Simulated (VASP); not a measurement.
# GaBAsN (an interface model) in VASP: single point with PBEsol

Aim: the single point of GaBAsN (an interface model) with PBEsol.

All numbers are computed with VASP 6.6.1; they aren't measurements. Logs are shortened: lines on timing, memory, paths and dates and some standing lists are left out, and cuts for length are marked.

## (1) The crystal as given

The cell holds a interface, 16 atoms: a = 3.371 Å, b = 4.768 Å, c = 12.984 Å, α = 90.00°, β = 90.00°, γ = 90.00°.

The cell was built by a generator and needn't be a form met in nature.

## (2) Single point, PBEsol

The input, INCAR:

```
PREC = Accurate
ENCUT = 520
EDIFF = 1E-6
ISMEAR = 0
SIGMA = 0.03
LREAL = Auto
LASPH = T
NELM = 100
ALGO = Fast
ISIF = 2
LWAVE = F
LCHARG = F
GGA = PS
NBANDS = 66
```

The input, KPOINTS:

```
regular mesh
0
Gamma
  8 6 2
```

The input, POSCAR:

```
GaBAsN
1.0
    3.3712906222      0.0000000000      0.0000000000
    0.0000000000      4.7677249860      0.0000000000
    0.0000000000      0.0000000000     12.9842476174
B As Ga N
4 4 4 4
Direct
    0.0000000000     -0.0536955774     -0.0147229589
    0.5000000000      0.4505135841      0.1352206156
    1.0000000000     -0.0494864159      0.2542426136
    0.5000000000      0.4463044226      0.4041861882
    0.5000000000      0.2014426541      0.0058147371
    0.0000000000      0.7009514531      0.1239895191
    0.5000000000      0.2009514531      0.2654737101
    0.0000000000      0.7014426541      0.3836484921
    1.0000000000      0.0520900016      0.5184820754
    0.5000000000      0.5569988395      0.6314459664
    1.0000000000      0.0569988395      0.7580172628
    0.5000000000      0.5520900016      0.8709811538
    0.5000000000      0.2948738180      0.5100831575
    1.0000000000      0.7968252270      0.6391950949
    0.5000000000      0.2968252270      0.7502681343
    1.0000000000      0.7948738180      0.8793800717
```

Potentials or basis: VASP PAW PBE potentials, release 64 (B, As, Ga_d, N).

Run with:

```
$ cat potpaw_PBE.64/B/POTCAR potpaw_PBE.64/As/POTCAR potpaw_PBE.64/Ga_d/POTCAR potpaw_PBE.64/N/POTCAR > POTCAR
$ mpirun -np 1 vasp_std > vasp.out
```

OUTCAR:

```text
PREC = Accurate
   ENCUT = 520
   EDIFF = 1E-6
   ISMEAR = 0
   LREAL = Auto
   LASPH = T
   NELM = 100
   ISIF = 2
   GGA = PS

 ion  position               nearest neighbor table
   1  0.000  0.946  0.985-  16 1.55   5 2.10   5 2.10   6 2.15
   2  0.500  0.451  0.135-   5 2.06   7 2.07   6 2.07   6 2.07
   3  0.000  0.951  0.254-   8 2.06   6 2.07   7 2.07   7 2.07
   4  0.500  0.446  0.404-  13 1.55   8 2.10   8 2.10   7 2.15
   5  0.500  0.201  0.006-   2 2.06   1 2.10   1 2.10  12 2.42
   6  0.000  0.701  0.124-   3 2.07   2 2.07   2 2.07   1 2.15
[... 8 lines left out ...]
  15  0.500  0.297  0.750-  10 1.98  12 1.98  11 2.04  11 2.04
  16  0.000  0.795  0.879-   1 1.55  11 2.01  12 2.05  12 2.05

  LATTYP: Found a simple orthorhombic cell.
 ALAT       =     3.3712906222
 B/A-ratio  =     1.4142135818
 C/A-ratio  =     3.8514174755

  Lattice vectors:

 A1 = (   3.3712906222,   0.0000000000,   0.0000000000)
 A2 = (   0.0000000000,   4.7677249860,   0.0000000000)
 A3 = (   0.0000000000,   0.0000000000,  12.9842476174)

Analysis of symmetry for initial positions (statically):
=====================================================================
 Subroutine PRICEL returns:
 Original cell was already a primitive cell.

 Routine SETGRP: Setting up the symmetry group for a
 simple orthorhombic supercell.

 Subroutine GETGRP returns: Found  4 space group operations
 (whereof  2 operations were pure point group operations)
 out of a pool of  8 trial point group operations.

The static configuration has the point symmetry C_1h.
 The point group associated with its full space group is C_2v.

Analysis of symmetry for dynamics (positions and initial velocities):
=====================================================================
 Subroutine PRICEL returns:
 Original cell was already a primitive cell.

 Routine SETGRP: Setting up the symmetry group for a
 simple orthorhombic supercell.

 Subroutine GETGRP returns: Found  4 space group operations
 (whereof  2 operations were pure point group operations)
 out of a pool of  8 trial point group operations.

The dynamic configuration has the point symmetry C_1h.
 The point group associated with its full space group is C_2v.

 Subroutine INISYM returns: Found  4 space group operations
 (whereof  2 operations are pure point group operations),
 and found     1 'primitive' translations

----------------------------------------------------------------------------------------

                                     Primitive cell

  volume of cell :     208.7008

  direct lattice vectors                    reciprocal lattice vectors
[... 126 lines left out ...]
   NELECT =     104.0000    total number of electrons
   NUPDOWN=      -1.0000    fix difference up-down
   EMIN   =  10.00;   EMAX   =-10.00  energy-range for DOS
   EFERMI =   0.00;   METHOD = LEGACY
   ISMEAR =     0;   SIGMA  =   0.03  broadening in eV -4-tet -1-fermi 0-gaus
   EFERMI_NEDOS =   21; number of points for ismear=-14 and -15
   IALGO  =     68    algorithm
   IMIX   =      4    mixing-type and parameters
     AMIX     =   0.40;   BMIX     =  1.00
     AMIX_MAG =   1.60;   BMIX_MAG =  1.00
  volume/ion in A,a.u.               =      13.04        88.02
  Fermi-wavevector in a.u.,A,eV,Ry     =   1.297910  2.452694 22.919968  1.684570
  Thomas-Fermi vector in A             =   2.429272
   LORBIT       =      0    0 simple, 1 ext, 2 COOP (PROOUT), +10 PAW based schemes
   GGA     = PS    functional components
   LHFCALC =     F    Hartree Fock is set to
   AEXX    =    0.0000 exact exchange contribution
   IVDW    =     0    specifies the selected vdW correction
   LEPSILON=     F    determine dielectric tensor
   LRPA    =     F    only Hartree local field effects (RPA)
 non-spin polarized calculation
 RMM-DIIS sequential band-by-band and
 Gauss-broadening in eV      SIGMA  =   0.03
  energy-cutoff  :      520.00
  volume of cell :      208.70
 maximum number of plane-waves:      5652
 NGX is ok and might be reduce to    28
   NGX = 13   NGY = 17   NGZ = 49

 number of electron     104.0000013 magnetization

 Free energy of the ion-electron system (eV)
  ---------------------------------------------------
  ext. energy  EPLUGINS =         0.00000000
  ---------------------------------------------------
  free energy    TOTEN  =      -100.53776546 eV

  energy without entropy =     -100.53776546  energy(sigma->0) =     -100.53776546

 E-fermi :   6.3524     XC(G=0): -11.0877

 val. band max:        6.2197617986   @ k =   0.0000   0.0000   0.5000
 cond. band min:       6.5006562576   @ k =   0.0000   0.0000   0.0000
 fundamental gap:      0.2808944590
 Fermi energy:         6.3523886455

 k-point     1 :       0.0000    0.0000    0.0000
  band No.  band energies     occupation
      1     -11.0982      2.00000
      2     -10.8651      2.00000
      3     -10.5022      2.00000
      4     -10.3820      2.00000
      5      -9.2505      2.00000
      6      -9.2286      2.00000
[... 1597 lines left out ...]
     63      10.6972      0.00000
     64      10.7939      0.00000

 [... further k-points ...]

 [bands above 64 left out]

------------------------ aborting loop because EDIFF is reached ----------------------------------------

  FORCE on cell =-STRESS in cart. coord.  units (eV):
  Direction    XX          YY          ZZ          XY          YZ          ZX
  --------------------------------------------------------------------------------------
  -------------------------------------------------------------------------------------
  Total      -11.6692201     -8.6130817     -1.5496514      0.0000000      0.0000000      0.0000000
  in kB      -89.5835433    -66.1218461    -11.8965327      0.0000000      0.0000000      0.0000000
  external PRESSURE =     -55.8673074 kB  Pullay stress =       0.0000000 kB

 VOLUME and BASIS-vectors are now :
 -----------------------------------------------------------------------------
  energy-cutoff  :      520.00
  volume of cell :      208.70
      direct lattice vectors                 reciprocal lattice vectors
     3.371290622  0.000000000  0.000000000     0.296622306  0.000000000  0.000000000
     0.000000000  4.767724986  0.000000000     0.000000000  0.209743641  0.000000000
     0.000000000  0.000000000 12.984247617     0.000000000  0.000000000  0.077016399

 POSITION                                       TOTAL-FORCE (eV/Angst)
 -----------------------------------------------------------------------------------
      0.00000      4.51172     12.79308         0.000000     -0.009469     -0.002989
      1.68565      2.14792      1.75574         0.000000      0.004786      0.004058
      0.00000      4.53179      3.30115         0.000000      0.004786     -0.004058
      1.68565      2.12786      5.24805         0.000000     -0.009469      0.002989
      1.68565      0.96042      0.07550         0.000000      0.008025     -0.018701
      0.00000      3.34194      1.60991         0.000000      0.012031     -0.017820
[... 8 lines left out ...]
      1.68565      1.41518      9.74167         0.000000      0.010221      0.002331
      0.00000      3.78974     11.41809         0.000000     -0.009538     -0.051401
 -----------------------------------------------------------------------------------
    total drift:                                0.000000      0.005824      0.000319

  FREE ENERGIE OF THE ION-ELECTRON SYSTEM (eV)
  ---------------------------------------------------
  free  energy   TOTEN  =      -100.5377654599 eV

  energy  without entropy=     -100.5377654599  energy(sigma->0) =     -100.53776546
```

OSZICAR:

```text
N       E                     dE             d eps       ncg     rms          rms(c)
DAV:   1     0.112643558510E+04    0.11264E+04   -0.44129E+04  5998   0.223E+03
DAV:   2     0.139728118095E+03   -0.98671E+03   -0.93185E+03  5640   0.662E+02
DAV:   3    -0.863898112068E+02   -0.22612E+03   -0.21489E+03  6170   0.207E+02
[... 11 lines left out ...]
RMM:  15    -0.100537749863E+03   -0.19327E-04   -0.19882E-04  7685   0.370E-02    0.306E-03
RMM:  16    -0.100537760350E+03   -0.10487E-04   -0.10644E-04  6936   0.200E-02    0.331E-03
RMM:  17    -0.100537763484E+03   -0.31346E-05   -0.32169E-05  6766   0.155E-02    0.248E-03
RMM:  18    -0.100537764894E+03   -0.14100E-05   -0.19538E-05  6253   0.914E-03    0.133E-03
RMM:  19    -0.100537765460E+03   -0.56572E-06   -0.62070E-06  5393   0.589E-03
   1 F= -.10053777E+03 E0= -.10053777E+03  d E =-.670410E-12
```

It took 9.8 min on 1 thread of Intel Xeon 6975P-C (Granite Rapids), shared host; peak memory 0.52 GiB.

What came out:

* Free energy: -100.5378 eV
* Pressure: -5.6 GPa
* Largest force: 0.052 eV/Å
* Band gap on the k mesh: 0.28 eV, indirect (least direct gap 0.29 eV)

Forces in eV/Å, atoms in the order of the input:
```
B    0.000 -0.009 -0.003
B    0.000  0.005  0.004
B    0.000  0.005 -0.004
B    0.000 -0.009  0.003
As   0.000  0.008 -0.019
As   0.000  0.012 -0.018
As   0.000  0.012  0.018
As   0.000  0.008  0.019
Ga   0.000  0.000  0.016
Ga   0.000 -0.016 -0.008
Ga   0.000 -0.016  0.008
Ga   0.000  0.000 -0.016
N    0.000 -0.010  0.051
N    0.000  0.010 -0.002
N    0.000  0.010  0.002
N    0.000 -0.010 -0.051
```

Stress tensor (GPa, compression positive):
```
-8.96  0.00  0.00
 0.00 -6.61  0.00
 0.00  0.00 -1.19
```

Caveat: the PAW data sets were made with another functional, which shifts forces and pressure a little.
